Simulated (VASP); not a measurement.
VASP runs on LaBi$_{2}$ClO$_{4}$ (space group P4/mmm) share one base input (LDA (Ceperley-Alder, Perdew-Zunger), plane waves, VASP's LDA PAW potentials (set 64)) and change the settings named in each case.

INCAR:
```
ALGO = Normal
EDIFF = 1E-6
ENCUT = 400
ISIF = 2
ISMEAR = -1
LASPH = T
LCHARG = F
LMAXMIX = 6
LREAL = F
LWAVE = F
NELM = 100
PREC = Accurate
SIGMA = 0.02
SYSTEM = LaBi2ClO4
```

**KPOINTS**
```
Automatic
0
gamma
 6 6 3
0 0 0
```

### POSCAR
```
LaBi2ClO4
1
    3.9889000000     0.0000000000     0.0000000000
    0.0000000000     3.9889000000     0.0000000000
    0.0000000000     0.0000000000     9.3331900000
La Bi Cl O
1 2 1 4
Direct
  0.0000000000   0.0000000000   0.0000000000
  0.5000000000   0.5000000000   0.2783800000
  0.5000000000   0.5000000000   0.7216200000
  0.0000000000   0.0000000000   0.5000000000
  0.0000000000   0.5000000000   0.1616600000
  0.0000000000   0.5000000000   0.8383400000
  0.5000000000   0.0000000000   0.1616600000
  0.5000000000   0.0000000000   0.8383400000
```

POTCAR, in this order: La Bi_d Cl O (LDA.64 set). Program: vasp_std.

```csv
change,E(σ→0) (eV/atom),pressure (GPa),largest force (eV/Å),−TS (eV)
base run,-7.0175,-9.50,0.518,0.0000
"GGA = PS, POTCAR La Bi_d Cl O (PBE.64 set)",-6.6364,___,___,0.0000
"GGA_COMPAT = .FALSE., LNONCOLLINEAR = .TRUE., LSORBIT = .TRUE., MAGMOM = 0.0 0.0 0.0 0.0 0.0 0.0 0.0 0.0 0.0 0.0 0.0 0.0 0.0 0.0 0.0 0.0 0.0 0.0 0.0 0.0 0.0 0.0 0.0 0.0, program vasp_ncl",-7.1835,___,___,0.0000
KPOINTS 1×1×1 Γ-centred mesh,-6.4664,-5.04,4.653,-0.0003
```

Q: Complete the blanks.

A: 
- GGA_COMPAT = .FALSE., LNONCOLLINEAR = .TRUE., LSORBIT = .TRUE., MAGMOM = 0.0 0.0 0.0 0.0 0.0 0.0 0.0 0.0 0.0 0.0 0.0 0.0 0.0 0.0 0.0 0.0 0.0 0.0 0.0 0.0 0.0 0.0 0.0 0.0, program vasp_ncl, pressure (GPa): -9.24
- GGA_COMPAT = .FALSE., LNONCOLLINEAR = .TRUE., LSORBIT = .TRUE., MAGMOM = 0.0 0.0 0.0 0.0 0.0 0.0 0.0 0.0 0.0 0.0 0.0 0.0 0.0 0.0 0.0 0.0 0.0 0.0 0.0 0.0 0.0 0.0 0.0 0.0, program vasp_ncl, largest force (eV/Å): 0.388
- GGA = PS, POTCAR La Bi_d Cl O (PBE.64 set), pressure (GPa): -6.86
- GGA = PS, POTCAR La Bi_d Cl O (PBE.64 set), largest force (eV/Å): 0.292

Energies of different potentials or functionals have different zeros.  Unless said otherwise, spin-orbit coupling is left out, though it shifts the bands of the heavy elements here. At 400 eV the pressure can carry a Pulay error.

Left out are runs that ran out of time, are held back, or changed the cell or the kind of run, fixed moments of cells without a moment, rows past the twelfth, gaps on odd meshes, pressures of charged cells and columns that move by less than the noise.

The structure comes from a computed database's LaBi2ClO4 entry (P4/mmm); how it stands against other phases isn't given here. The cell was not relaxed at this level, forces remain on its atoms.
